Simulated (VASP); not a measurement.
Given:

```
CELL_PARAMETERS angstrom
      0.00000     2.99978     2.99978
      2.99978     0.00000     2.99978
      2.99978     2.99978     0.00000
ATOMIC_POSITIONS crystal
  Hg 0.00000 0.00000 0.00000
  S  0.25000 0.25000 0.25000
```

Method: PBE GGA, VASP's PBE PAW potentials (set 64) (plane waves; VASP). Settings: 480 eV cut-off, 10×10×10 Γ-centred mesh, first-order Methfessel-Paxton smearing of 0.10 eV, potentials Hg S.

Each row applies one change to this cell, which was relaxed at other settings and keeps the small stress of the first row; at a fixed cut-off the stress holds a Pulay part, so it need not integrate to ΔE exactly. Stress is in GPa, positive when the cell is compressed.

```tsv
change	ΔE (meV/atom)	σxx	σyy	σzz	largest shear component, with its sign (GPa)
none	0.0	0.10	0.10	0.10	0.00
uniaxial strain of -4.0 % along y	9.1	2.10	2.63	2.10	0.00
isotropic strain of -1.0 %	4.4	1.68	1.68	1.68	0.00
biaxial strain of +1.0 % in the xy plane	1.5	-0.98	-0.98	-0.81	0.00
isotropic strain of +1.0 %	___	___	___	___	___
isotropic strain of +2.0 %	___	___	___	___	___
biaxial strain of +0.5 % in the yz plane	0.3	-0.40	-0.48	-0.48	0.00
```

### Question
Fill in the missing entries.

### Answer

- isotropic strain of +2.0 %, ΔE (meV/atom): 13.3
- isotropic strain of +2.0 %, σxx: -2.56
- isotropic strain of +2.0 %, σyy: -2.56
- isotropic strain of +2.0 %, σzz: -2.56
- isotropic strain of +2.0 %, largest shear component, with its sign (GPa): 0.00
- isotropic strain of +1.0 %, ΔE (meV/atom): 3.2
- isotropic strain of +1.0 %, σxx: -1.38
- isotropic strain of +1.0 %, σyy: -1.38
- isotropic strain of +1.0 %, σzz: -1.38
- isotropic strain of +1.0 %, largest shear component, with its sign (GPa): 0.00

Failed runs are left out, and for metals the shear rows, which the mesh's noise covers.

The compound is HgS in the zinc blende structure, metacinnabar; cinnabar is the stable form.
